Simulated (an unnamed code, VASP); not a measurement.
# Te2Mo: VASP beside the unnamed code, part 2 of 3

Wanted: the spread between two codes on one cell, functional and k mesh. The cell is taken from a series of runs on this material, whose earlier steps may have relaxed, scaled, displaced or heated it; both programs get it as it stands.

VASP 6.6.1 and the unnamed code.

So far: The structure; VASP: zone-centre phonons, PBEsol.

**2. VASP: zone-centre phonons, PBEsol (continued)**

Level of this step: PBEsol, no spin polarisation; plane waves and PAW (Mo_sv, Te) (VASP).

From OUTCAR (step 2):

```text
ion  position               nearest neighbor table
   1  0.333  0.667  0.323-   2 2.70   2 2.70   2 2.70   3 2.70   3 2.70   3 2.70
   2  0.667  0.333  0.381-   1 2.70   1 2.70   1 2.70   3 3.61
   3  0.667  0.333  0.264-   1 2.70   1 2.70   1 2.70   2 3.61

  LATTYP: Found a hexagonal cell.
 ALAT       =     3.4910240159
 C/A-ratio  =     8.8799159957

 Subroutine GETGRP returns: Found 12 space group operations
 (whereof  6 operations were pure point group operations)

The static configuration has the point symmetry C_3v.
 The point group associated with its full space group is D_3h.

 Found     19 irreducible k-points:

   k-points           NKPTS =     19   k-points in BZ     NKDIM =     19   number of bands    NBANDS=     19

   dimension x,y,z NGX =    28 NGY =   28 NGZ =  240
   dimension x,y,z NGXF=    56 NGYF=   56 NGZF=  480

   ENCUT  =  500.0 eV  36.75 Ry    6.06 a.u.   6.36  6.36 56.52*2*pi/ulx,y,z

   NELECT =      26.0000    total number of electrons

 k-points in reciprocal lattice and weights: Automatic mesh
   0.00000000  0.00000000  0.00000000       0.007
   0.08333333  0.00000000  0.00000000       0.042
   0.16666667  0.00000000  0.00000000       0.042
   0.25000000  0.00000000  0.00000000       0.042
   0.33333333  0.00000000  0.00000000       0.042
   0.41666667  0.00000000  0.00000000       0.042
   0.50000000  0.00000000  0.00000000       0.021
   0.08333333  0.08333333  0.00000000       0.042
   0.16666667  0.08333333  0.00000000       0.083
[...]
0.33333333  0.25000000  0.00000000       0.083
   0.33333333  0.33333333  0.00000000       0.014

 average (electrostatic) potential at core
       1 -83.1105       2 -95.8493       3 -95.8493

  Total        0.0475738      0.0475738      0.0996882     -0.0000000      0.0000000      0.0000000
  in kB        0.2329593      0.2329593      0.4881535     -0.0000000      0.0000000      0.0000000
  external PRESSURE =       0.3180240 kB  Pullay stress =       0.0000000 kB

  energy-cutoff  :      500.00
  volume of cell :      327.19
      direct lattice vectors                 reciprocal lattice vectors
     3.491024016  0.000000000  0.000000000     0.286448903  0.165381351  0.000000000
    -1.745512008  3.023315483  0.000000000     0.000000000  0.330762703  0.000000000
     0.000000000  0.000000000 31.000000000     0.000000000  0.000000000  0.032258065

 POSITION                                       TOTAL-FORCE (eV/Angst)
 -----------------------------------------------------------------------------------
     -0.00000      2.01554     10.00000         0.000000     -0.000000      0.000000
      1.74551      1.00777     11.80341        -0.000000      0.000000      0.030168
      1.74551      1.00777      8.19659        -0.000000      0.000000     -0.030168
 -----------------------------------------------------------------------------------
    total drift:                                0.000001     -0.000000      0.000012

 MACROSCOPIC STATIC DIELECTRIC TENSOR (including local field effects in DFT)
 ------------------------------------------------------
           5.151508    -0.000000     0.000000
          -0.000000     5.151508     0.000000
          -0.000000     0.000000     1.254625
 ------------------------------------------------------

 PIEZOELECTRIC TENSOR (including local field effects)  for field in x, y, z        (C/m^2)
          XX          YY          ZZ          XY          YZ          ZX
  --------------------------------------------------------------------------------
  x    -0.00000     0.00000     0.00000     0.07824     0.00000     0.00000
  y     0.07824    -0.07824    -0.00000     0.00000     0.00000     0.00000
  z     0.00000    -0.00000    -0.00000     0.00000    -0.00000    -0.00000

 BORN EFFECTIVE CHARGES (including local field effects) (in |e|, cummulative output)
 ---------------------------------------------------------------------------------
 ion    1
    1    -3.33622     0.00000     0.00000
    2     0.00000    -3.33622     0.00000
    3     0.00000     0.00000    -0.20434
 ion    2
    1     1.66811    -0.00000    -0.00000
    2    -0.00000     1.66811     0.00000
    3    -0.00000     0.00000     0.10217
 ion    3
    1     1.66811    -0.00000     0.00000
    2    -0.00000     1.66811     0.00000
    3     0.00000     0.00000     0.10217

 Eigenvectors and eigenvalues of the dynamical matrix
 ----------------------------------------------------

   1 f  =    8.879134 THz    55.789244 2PiTHz  296.176031 cm-1    36.721131 meV
             X         Y         Z           dx          dy          dz
     -0.000000  2.015544 10.000000    -0.000000    0.000000    0.852457
      1.745512  1.007772 11.803407     0.000000   -0.000000   -0.369674
      1.745512  1.007772  8.196593     0.000000   -0.000000   -0.369674

   2 f  =    7.141832 THz    44.873457 2PiTHz  238.225888 cm-1    29.536232 meV
             X         Y         Z           dx          dy          dz
     -0.000000  2.015544 10.000000    -0.546606    0.654174    0.000000
      1.745512  1.007772 11.803407     0.237016   -0.283659    0.000000
      1.745512  1.007772  8.196593     0.237016   -0.283659   -0.000000

   3 f  =    7.141832 THz    44.873457 2PiTHz  238.225888 cm-1    29.536232 meV
             X         Y         Z           dx          dy          dz
     -0.000000  2.015544 10.000000     0.654174    0.546606    0.000000
      1.745512  1.007772 11.803407    -0.283659   -0.237016    0.000000
      1.745512  1.007772  8.196593    -0.283659   -0.237016   -0.000000

   4 f  =    5.216027 THz    32.773265 2PiTHz  173.987937 cm-1    21.571745 meV
             X         Y         Z           dx          dy          dz
     -0.000000  2.015544 10.000000    -0.000000    0.000000   -0.000000
      1.745512  1.007772 11.803407     0.000000   -0.000000   -0.707107
      1.745512  1.007772  8.196593     0.000000   -0.000000    0.707107

   5 f  =    3.544269 THz    22.269301 2PiTHz  118.224102 cm-1    14.657914 meV
             X         Y         Z           dx          dy          dz
     -0.000000  2.015544 10.000000     0.000000    0.000000   -0.000000
      1.745512  1.007772 11.803407     0.453389   -0.542622   -0.000000
      1.745512  1.007772  8.196593    -0.453389    0.542622   -0.000000

   6 f  =    3.544269 THz    22.269301 2PiTHz  118.224102 cm-1    14.657914 meV
             X         Y         Z           dx          dy          dz
     -0.000000  2.015544 10.000000    -0.000000    0.000000   -0.000000
      1.745512  1.007772 11.803407    -0.542622   -0.453389    0.000000
      1.745512  1.007772  8.196593     0.542622    0.453389   -0.000000

   7 f/i=    0.000432 THz     0.002716 2PiTHz    0.014417 cm-1     0.001787 meV
             X         Y         Z           dx          dy          dz
     -0.000000  2.015544 10.000000    -0.460338    0.247723   -0.000000
      1.745512  1.007772 11.803407    -0.530816    0.285650   -0.000000
      1.745512  1.007772  8.196593    -0.530816    0.285650   -0.000000

   8 f/i=    0.000432 THz     0.002716 2PiTHz    0.014417 cm-1     0.001787 meV
             X         Y         Z           dx          dy          dz
     -0.000000  2.015544 10.000000    -0.247723   -0.460338    0.000000
      1.745512  1.007772 11.803407    -0.285650   -0.530816    0.000000
      1.745512  1.007772  8.196593    -0.285650   -0.530816    0.000000

   9 f/i=    0.000929 THz     0.005834 2PiTHz    0.030973 cm-1     0.003840 meV
             X         Y         Z           dx          dy          dz
     -0.000000  2.015544 10.000000    -0.000000   -0.000000   -0.522798
      1.745512  1.007772 11.803407    -0.000000   -0.000000   -0.602778
      1.745512  1.007772  8.196593    -0.000000   -0.000000   -0.602778

 MACROSCOPIC STATIC DIELECTRIC TENSOR IONIC CONTRIBUTION
 ------------------------------------------------------
           0.423012    -0.000000    -0.000000
          -0.000000     0.423012     0.000000
          -0.000000     0.000000     0.001027
 ------------------------------------------------------

 ELASTIC MODULI CONTR FROM IONIC RELAXATION (kBar)
 Direction    XX          YY          ZZ          XY          YZ          ZX
 --------------------------------------------------------------------------------
 XX         -79.1749    -48.1126   -169.5220      0.0000     -0.0000     -0.0000
 YY         -48.1126    -79.1749   -169.5220      0.0000     -0.0000     -0.0000
 ZZ        -169.5220   -169.5220   -451.5405      0.0000     -0.0000     -0.0000
 XY           0.0000      0.0000      0.0000    -15.5311     -0.0000     -0.0000
 YZ          -0.0000     -0.0000     -0.0000      0.0000   -222.7556      0.0000
 ZX          -0.0000     -0.0000     -0.0000     -0.0000      0.0000   -163.8692
 --------------------------------------------------------------------------------

 PIEZOELECTRIC TENSOR IONIC CONTR  for field in x, y, z        (C/m^2)
          XX          YY          ZZ          XY          YZ          ZX
  --------------------------------------------------------------------------------
  x    -0.00000     0.00000     0.00000     0.07627     0.00000     0.00000
  y     0.07627    -0.07627     0.00000     0.00000     0.00000    -0.00000
  z     0.00000     0.00000     0.00000    -0.00000     0.00000    -0.00000
```

This run has no spin polarisation, so a moment on Mo, if there is one, isn't seen.

(Part 2 of 3 ends here.)

[Lines on the potential files, build, host, timing and source positions are cut from VASP's logs without a mark.]

[Logs are printed without paths, hosts, clocks, repeated set-up lines and the standing remarks that a program may print on its own settings, such as how far it seeks lower states.]

[Hosts, paths, dates, database ids (printed as entryN), source tags and the programs' standing remarks are cut or masked in the printed files.]

[VASP runs that did not converge can be left out without a line of their own.]
